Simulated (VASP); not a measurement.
A cell of EuO (rock salt) near equilibrium:

```xyz
2
Lattice="0.0000 2.4889 2.4889 2.4889 0.0000 2.4889 2.4889 2.4889 0.0000" Properties=species:S:1:pos:R:3 pbc="T T T"
Eu     0.0000     0.0000     0.0000
O      2.4889     2.4889     2.4889
```

All values below come from PBE GGA, VASP's PBE PAW potentials (set 64) (plane waves; VASP 6.6.1).

The 4f electrons are frozen in the core of the lanthanide potential, so 4f levels, which can set the real gap, and their magnetism are missing.

```csv
run,ΔE (meV/atom),σxx,σyy,σzz,"largest shear component, with its sign (GPa)",gap (eV)
as it is,0.0,-0.10,-0.10,-0.10,0.00,2.72
after one change,1.0,-2.31,-0.55,-0.55,0.00,2.71
```
Stress is in GPa, positive when the cell is compressed; gaps are those on the k-mesh, and 0.00 means metallic.

Which change was made?
A. shear strain γ_xy = +4.0 %
B. shear strain γ_xz = +0.5 %
C. uniaxial strain of +1.0 % along x
D. shear strain γ_yz = +2.0 %

C, uniaxial strain of +1.0 % along x

The compound is EuO in the rock salt structure.
